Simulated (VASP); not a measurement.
All values below come from PBEsol GGA, VASP's PBE PAW potentials (set 64) (plane waves; VASP 6.6.1).

The input files of a VASP run:

POSCAR:
```
TiB2
1.0
  1.5093970327  -2.6143523756   0.0000000000
  1.5093970327   2.6143523756   0.0000000000
  0.0000000000   0.0000000000   3.1861761478
Ti B
1 2
Direct
  0.0000000000   0.0000000000   0.0000000000
  0.3333330000   0.6666670000   0.5000000000
  0.6666670000   0.3333330000   0.5000000000
```

KPOINTS:
```
k-points along high-symmetry lines
10
Line-mode
Reciprocal
  0.000000   0.000000   0.000000 ! GAMMA
 -0.000000   0.500000   0.000000 ! M

 -0.000000   0.500000   0.000000 ! M
 -0.333333   0.666667   0.000000 ! K

 -0.333333   0.666667   0.000000 ! K
  0.000000   0.000000   0.000000 ! GAMMA

  0.000000   0.000000   0.000000 ! GAMMA
  0.000000   0.000000   0.500000 ! A

  0.000000   0.000000   0.500000 ! A
 -0.000000   0.500000   0.500000 ! L

 -0.000000   0.500000   0.500000 ! L
 -0.333333   0.666667   0.500000 ! H

 -0.333333   0.666667   0.500000 ! H
  0.000000   0.000000   0.500000 ! A

 -0.000000   0.500000   0.500000 ! L
 -0.000000   0.500000   0.000000 ! M

 -0.333333   0.666667   0.500000 ! H
 -0.333333   0.666667   0.000000 ! K
```

**INCAR**
```
SYSTEM = TiB2
PREC = Accurate
ENCUT = 520
EDIFF = 1E-7
NELM = 100
ALGO = Normal
LREAL = .FALSE.
LASPH = .TRUE.
ISMEAR = 0
SIGMA = 0.05
GGA = PS
LMAXMIX = 4
LWAVE = .FALSE.
LCHARG = .FALSE.
LORBIT = 11
ICHARG = 11
```

POTCAR, in this order: Ti_sv B (PBE.64 set). Program: vasp_std. Read from the step before: CHGCAR.

The run wrote:

File OUTCAR:
```
 ion  position               nearest neighbor table
   1  0.000  0.000  0.000-   2 2.36   3 2.36   2 2.36   3 2.36   3 2.36   3 2.36   2 2.36   2 2.36
                             3 2.36   3 2.36   2 2.36   2 2.36
   2  0.333  0.667  0.500-   3 1.74   3 1.74   3 1.74   1 2.36   1 2.36   1 2.36   1 2.36   1 2.36
                             1 2.36
   3  0.667  0.333  0.500-   2 1.74   2 1.74   2 1.74   1 2.36   1 2.36   1 2.36   1 2.36   1 2.36
                             1 2.36
  LATTYP: Found a hexagonal cell.
 ALAT       =     3.0187940881
 C/A-ratio  =     1.0554466634
 Subroutine PRICEL returns:
 Original cell was already a primitive cell.
 Subroutine GETGRP returns: Found 24 space group operations
The static configuration has the point symmetry D_6h.
The dynamic configuration has the point symmetry D_6h.
 Subroutine INISYM returns: Found 24 space group operations
   k-points           NKPTS =     90   k-points in BZ     NKDIM =     90   number of bands    NBANDS=     13
   number of dos      NEDOS =    301   number of ions     NIONS =      3
   total plane-waves  NPLWV =  13824
   dimension x,y,z NGX =    24 NGY =   24 NGZ =   24
   dimension x,y,z NGXF=    48 NGYF=   48 NGZF=   48
   ions per type =               1   2
   PREC   = accura    normal or accurate (medium, high low for compatibility)
   ISTART =      0    job   : 0-new  1-cont  2-samecut
   ICHARG =     11    charge: 1-file 2-atom 10-const
   ISPIN  =      1    spin polarized calculation?
   LNONCOLLINEAR =      F non collinear calculations
   LSORBIT =      F    spin-orbit coupling
   INIWAV =      1    electr: 0-lowe 1-rand  2-diag
   ENCUT  =  520.0 eV  38.22 Ry    6.18 a.u.   5.61  5.61  5.92*2*pi/ulx,y,z
   NELM   =    100;   NELMIN=  2; NELMDL= -5     # of ELM steps
   EDIFF  = 0.1E-06   stopping-criterion for ELM
   LREAL  =      F    real-space projection
   NLSPLINE    = F    spline interpolate recip. space projectors
   LMAXMIX     =    4 max onsite mixed and CHGCAR
   VOSKOWN=      0    Vosko Wilk Nusair interpolation
   EDIFFG = 0.1E-05   stopping-criterion for IOM
   NSW    =      0    number of steps for IOM
   NBLOCK =      1;   KBLOCK =      1    inner block; outer block
   IBRION =     -1    ionic relax: 0-MD 1-quasi-New 2-CG
...
```

**OSZICAR**
```
       N       E                     dE             d eps       ncg     rms          rms(c)
DAV:   1     0.126033320883E+03    0.12603E+03   -0.96639E+03  2340   0.163E+03
DAV:   2    -0.156486170965E+02   -0.14168E+03   -0.13776E+03  2405   0.389E+02
DAV:   3    -0.245703372732E+02   -0.89217E+01   -0.87070E+01  3452   0.908E+01
DAV:   4    -0.248210063025E+02   -0.25067E+00   -0.24994E+00  2763   0.139E+01
DAV:   5    -0.248282192113E+02   -0.72129E-02   -0.72112E-02  3331   0.209E+00
DAV:   6    -0.248283546563E+02   -0.13545E-03   -0.13544E-03  2861   0.225E-01
DAV:   7    -0.248283588979E+02   -0.42416E-05   -0.42417E-05  3352   0.271E-02
DAV:   8    -0.248283589991E+02   -0.10122E-06   -0.10197E-06  2228   0.311E-03
DAV:   9    -0.248283590055E+02   -0.63355E-08   -0.61524E-08  1727   0.712E-04
   1 F= -.24828359E+02 E0= -.24827942E+02  d E =-.834298E-03
```

OUTCAR:
```
 val. band max:       10.0478396449   @ k =   0.0000   0.0000   0.3889

 cond. band min:      10.1594602263   @ k =  -0.1481   0.5741   0.0000



 k-point     1 :       0.0000    0.0000    0.0000
  band No.  band energies     occupation
      1     -46.5056      2.00000
      2     -22.9656      2.00000
      3     -22.6428      2.00000
      4     -22.6428      2.00000
      5      -3.4387      2.00000
      6       7.4275      2.00000
      7       7.4276      2.00000
      8       7.9288      2.00000
      9       7.9568      2.00000
     10      12.0897      0.00000
     11      12.0897      0.00000
     12      13.9691      0.00000
     13      13.9692      0.00000

 k-point     2 :       0.0000    0.0556    0.0000
  band No.  band energies     occupation
      1     -46.5038      2.00000
      2     -22.9634      2.00000
      3     -22.6563      2.00000
      4     -22.6459      2.00000
      5      -3.3783      2.00000
      6       7.2547      2.00000
      7       7.4193      2.00000
      8       7.8731      2.00000
      9       7.9863      2.00000
     10      12.0714      0.00000
     11      12.2016      0.00000
     12      13.6785      0.00000
     13      13.7173      0.00000

 k-point     3 :       0.0000    0.1111    0.0000
  band No.  band energies     occupation
      1     -46.4987      2.00000
      2     -22.9570      2.00000
      3     -22.6950      2.00000
      4     -22.6546      2.00000
      5      -3.1989      2.00000
      6       6.7721      2.00000
      7       7.3912      2.00000
      8       7.7283      2.00000
      9       8.0694      2.00000
     10      12.0192      0.00000
     11      12.5059      0.00000
     12      13.1299      0.00000
     13      13.2876      0.00000

 k-point     4 :       0.0000    0.1667    0.0000
  band No.  band energies     occupation
      1     -46.4909      2.00000
      2     -22.9471      2.00000
      3     -22.7538      2.00000
      4     -22.6680      2.00000
...
```

The density is held fixed in this step, so its total energy and stress have no physical meaning.

The compound is TiB2 in the AlB2 type structure. It was relaxed first. TiB2 is a metal: the small gap between the band edges printed in OUTCAR isn't real, since the k-points sample only a few places along these lines.
